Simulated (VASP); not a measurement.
A 63-atom supercell of BN (zinc blende) holds B vacancy in charge state +0. It is run twice, with the total moment held at 1 and at 3 μB, each time as a single HSE06 calculation at fixed atomic positions from a PBE relaxation. The numbers are results of HSE06 screened hybrid, VASP's PBE PAW potentials (set 64) (plane waves; VASP), not measurements. Run with PREC = Normal, LREAL = Auto, ISYM = 0, EDIFF = 1E-5, 400 eV cut-off, 1×1×1 Γ-centred mesh, Gaussian smearing of 0.050 eV, potentials B N.

The supercell is sampled at Γ alone, which is coarse: total energies, pressure and levels can be off, energies of defects by several tenths of an eV.

Problem. Which spin state lies lower, and by how much?

Solution. The state with 3 μB lies lower, by 0.34 eV.

The cell is a supercell with a defect, built from BN (zinc blende). The cell's shape and the atomic positions come from PBE relaxations, and the atoms aren't relaxed further with HSE06.
